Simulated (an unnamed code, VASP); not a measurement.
# GeF2 in two plane-wave programs, part 2 of 2

Wanted: the spread between two codes on one cell, functional and k mesh. The structure shown is the end of the unnamed-code relaxation below.

VASP 6.6.1 and the unnamed code.

So far. Step 3 (VASP: single point, PBE, pair 1): The run ends at a pressure of -0.59 GPa, with forces up to 0.0049 eV/Å.

### 6. VASP: single point, PBE, pair 2

Level of this step: PBE; plane waves and PAW (Ge_d, F) (VASP).

The same cell, functional and mesh now go to VASP, with its own data sets.

INCAR reads:

```
SYSTEM = GeF2
PREC = Accurate
ENCUT = 520
EDIFF = 1E-06
NELM = 120
ISMEAR = 0
SIGMA = 0.01
LREAL = .FALSE.
ALGO = Normal
GGA = PE
NBANDS = 20
LORBIT = 11
LWAVE = .FALSE.
LCHARG = .FALSE.
ISIF = 2
LDIPOL = .TRUE.
IDIPOL = 3
DIPOL = 0.5 0.5 0.362
LVHAR = .TRUE.
LASPH = .TRUE.
GGA_COMPAT = .FALSE.
EFERMI = MIDGAP
NELMDL = -8
KPAR = 2
```

POSCAR reads:

```
GeF2
1.0
    3.6650449272      0.0000000000      0.0000000000
   -1.8325224636      3.1117862873      0.0000000000
    0.0000000000      0.0000000000     27.6000000000
Ge F
1 2
Direct
    0.0000000000      0.0000000000      0.3623188406
    0.3336297140      0.6672594280      0.3967914917
    0.6663702860      0.3327405720      0.3278461895
```

KPOINTS reads:

```
Automatic mesh
0
Gamma
9 9 1
0 0 0
```

Potentials, in the order of the species: Ge_d and F (PBE family, release 64).

Launch:

```sh
$ mpirun -np 2 vasp_std
```

Numbers of over 12 decimals in the logs are rounded to 6 here.

The program printed:

```text
[... set-up lines as in an earlier step ...]
 entering main loop
       N       E                     dE             d eps       ncg     rms          rms(c)
DAV:   1     0.272548261013E+03    0.27255E+03   -0.12320E+04  1104   0.130E+03
DAV:   2     0.283492216733E+02   -0.24420E+03   -0.23696E+03  1416   0.297E+02
DAV:   3    -0.142743819607E+02   -0.42624E+02   -0.42484E+02  1260   0.150E+02
DAV:   4    -0.155247699414E+02   -0.12504E+01   -0.12477E+01  1392   0.336E+01
[...]
DAV:  21    -0.137207436014E+02   -0.48728E-05   -0.11044E-07   948   0.198E-03    0.148E-04
DAV:  22    -0.137207449256E+02   -0.13242E-05   -0.18148E-08  1008   0.139E-03    0.922E-05
DAV:  23    -0.137207454066E+02   -0.48099E-06   -0.30124E-09   816   0.519E-04
   1 F= -.13720745E+02 E0= -.13720745E+02  d E =0.000000E+00
```

OUTCAR, selected parts (step 6):

```text
  Total       -0.5301026     -0.2238825     -0.0774990      0.0000000      0.0038268      0.0000000
  in kB       -2.6981890     -1.1395481     -0.3944652      0.0000000      0.0194779      0.0000000
  external PRESSURE =      -1.4107341 kB  Pullay stress =       0.0000000 kB

 POSITION                                       TOTAL-FORCE (eV/Angst)
 -----------------------------------------------------------------------------------
      0.00000      0.00000     10.00000         0.000000      0.000000      0.000000
     -0.00000      2.07637     10.95145         0.000000      0.001769      0.007843
      1.83252      1.03542      9.04855        -0.000000     -0.001769     -0.007843
 -----------------------------------------------------------------------------------
    total drift:                               -0.000000     -0.000002      0.000172

  FREE ENERGIE OF THE ION-ELECTRON SYSTEM (eV)
  ---------------------------------------------------
  free  energy   TOTEN  =       -13.7207454066 eV

  energy  without entropy=      -13.7207454066  energy(sigma->0) =      -13.72074541

[... 3 further parts left out ...]
[key lines of the parts left out:]
E-fermi :  -4.3750
```

The run ends at a pressure of -0.14 GPa, with forces up to 0.0080 eV/Å.

### 7. Differences

The two programs side by side:

```csv
quantity,unnamed code,VASP,difference
gap on the k mesh (eV),2.724,2.719,+0.004
```

The largest component of a force difference here is 8 meV/Å. A gap on the mesh is an upper bound, since the band edges may lie between its points. Where the cell holds vacuum, a pressure given here is an average over it and none of the material.

### 8. The unnamed code: relaxation, PBE

This run makes the geometry at which the two programs are then compared.

The structure compared here is the end of the unnamed-code relaxation.

input.yaml reads:

```yaml
crystal:
  lattice:
    - [3.5931813012, 0.0, 0.0]
    - [-1.7965906506, 3.1429041501, 0.0]
    - [0.0, 0.0, 27.6]
  atoms:
    - { symbol: Ge, position: [0.0, 0.0, 0.3623188406] }
    - { symbol: F, position: [0.3333333333, 0.6666666667, 0.3976909481] }
    - { symbol: F, position: [0.6666666667, 0.3333333333, 0.3269467331] }
  periodic: [true, true, false]
kpoints:
  mp_grid: { grid: [9, 9, 1] }
hamiltonian:
  xc: pbe
  pseudopotentials: { kind: paw, paw: { folder: soft_1 } }
scf:
  occupations: { method: fixed }
output:
  forces: true
  stress: true
  eigenvalues: true
relax:
  adjacent_minimum: "off"
  f_tol: 0.001
  max_steps: 60
```

Launch:

```sh
$ dft run input.yaml --threads 4 --pin off --max-ram 16384MiB --backend cpu --events-out ev --progress --plain --runs-dir out
```

The program printed:

```text
[...]
Crystal: 3 atoms, lattice volume = 311.687 Å³
Basis set: ecut = 420 eV, 6001 PW (Γ), exchange–correlation on 50×50×384 points (8 copies of the dense FFT grid, shifted against one another)
Bands: 18, of which v1, the nominal top of the filled ones, is band 14 counted from 1 (13 counted from 0)
Symmetry: 4 space group operations
[...]
--- Relaxed structure (3 steps of the walk, 3 accepted, 0 SCFs on fresh bases) ---
  F+E_penalty+E_count = -5911.72392007 eV   max|allowed force component| = 9.527e-4 eV/Å
  cell:  # Å, volume = 311.6875 Å³
    - [3.5931813012, 0.0, 0.0]
    - [-1.7965906506, 3.1429041501, 0.0]
    - [0.0, 0.0, 27.6]
  atoms:
    - { symbol: Ge, position: [0.0, 0.0, 0.3623188406] }
    - { symbol: F, position: [0.333203, 0.666407, 0.397237] }
    - { symbol: F, position: [0.666797, 0.333593, 0.327401] }
[key lines of the parts left out:]
SCF converged after 5 iterations
Free energy (F): -5911.723920 eV
Fermi energy:    -6.871667 eV
P = ½ c Tr σ = -0.2487 N/m
```

The job ended after 7.5 s (4 threads of Arm Neoverse V1, shared host; peak memory 0.61 GiB).

### 9. VASP: single point, PBE, pair 3

The same cell, functional and mesh now go to VASP, with its own data sets.

INCAR is that of step 6.

POSCAR reads:

```
GeF2
1.0
    3.5931813012      0.0000000000      0.0000000000
   -1.7965906506      3.1429041501      0.0000000000
    0.0000000000      0.0000000000     27.6000000000
Ge F
1 2
Direct
    0.0000000000      0.0000000000      0.3623188406
    0.3332033600      0.6664067201      0.3972368570
    0.6667966400      0.3335932799      0.3274008242
```

KPOINTS is that of step 6.

Launch:

```sh
$ mpirun -np 2 vasp_std
```

The program printed:

```text
[... set-up lines as in an earlier step ...]
 entering main loop
       N       E                     dE             d eps       ncg     rms          rms(c)
DAV:   1     0.275892792175E+03    0.27589E+03   -0.12271E+04  1096   0.129E+03
DAV:   2     0.307882438469E+02   -0.24510E+03   -0.23697E+03  1388   0.294E+02
DAV:   3    -0.141653161200E+02   -0.44954E+02   -0.44750E+02  1332   0.151E+02
DAV:   4    -0.155053567790E+02   -0.13400E+01   -0.13371E+01  1332   0.333E+01
[...]
DAV:  21    -0.137239983987E+02   -0.41244E-05   -0.92205E-08   964   0.201E-03    0.129E-04
DAV:  22    -0.137239997584E+02   -0.13597E-05   -0.19233E-08   996   0.135E-03    0.961E-05
DAV:  23    -0.137240001564E+02   -0.39800E-06   -0.29795E-09   832   0.533E-04
   1 F= -.13724000E+02 E0= -.13724000E+02  d E =0.000000E+00
```

OUTCAR, selected parts (step 9):

```text
  Total       -0.1220592     -0.2767392     -0.0768021      0.0000000     -0.0037438      0.0000000
  in kB       -0.6274249     -1.4225318     -0.3947881      0.0000000     -0.0192442      0.0000000
  external PRESSURE =      -0.8149149 kB  Pullay stress =       0.0000000 kB

 POSITION                                       TOTAL-FORCE (eV/Angst)
 -----------------------------------------------------------------------------------
      0.00000      0.00000     10.00000         0.000000     -0.000000      0.000000
     -0.00000      2.09445     10.96374        -0.000000     -0.001824      0.008032
      1.79659      1.04845      9.03626         0.000000      0.001824     -0.008032
 -----------------------------------------------------------------------------------
    total drift:                               -0.000001     -0.000015      0.000182

  FREE ENERGIE OF THE ION-ELECTRON SYSTEM (eV)
  ---------------------------------------------------
  free  energy   TOTEN  =       -13.7240001564 eV

  energy  without entropy=      -13.7240001564  energy(sigma->0) =      -13.72400016

[... 1 part as in an earlier step ...]

[... 2 further parts left out ...]
[key lines of the parts left out:]
E-fermi :  -4.3686
```

The run ends at a pressure of -0.08 GPa, with forces up to 0.0082 eV/Å.

### 10. Side by side

Both answers:

```csv
quantity,unnamed code,VASP,difference
gap on the k mesh (eV),2.709,2.704,+0.004
```

The largest component of a force difference here is 8 meV/Å. A gap on the mesh is an upper bound, since the band edges may lie between its points. Where the cell holds vacuum, a pressure given here is an average over it and none of the material.

### 11. Results

```json
{
 "difference in gap on the k mesh (single point, PBE, pair 1)": "0.0044 eV",
 "difference in gap on the k mesh (single point, PBE, pair 2)": "0.0044 eV",
 "difference in gap on the k mesh (single point, PBE, pair 3)": "0.0045 eV"
}
```

The difference in gap on the k mesh is 0.0045 eV (single point, PBE, pair 3), within the 0.08 eV picked in this series as the mark of a large difference. VASP runs on this material, other cells and data sets included, that failed, so that no pair exists: single point, PBE (timeout). 11 further pairs of this series are not shown here. How closely two codes agree says nothing of how well the functional describes the real material.

[Lines on the potential files, build, host, timing and source positions are cut from VASP's logs without a mark.]

[Logs are printed without paths, hosts, clocks, repeated set-up lines and the standing remarks that a program may print on its own settings, such as how far it seeks lower states.]

[Hosts, paths, dates, database ids (printed as entryN), source tags and the programs' standing remarks are cut or masked in the printed files.]

[VASP runs that did not converge can be left out without a line of their own.]
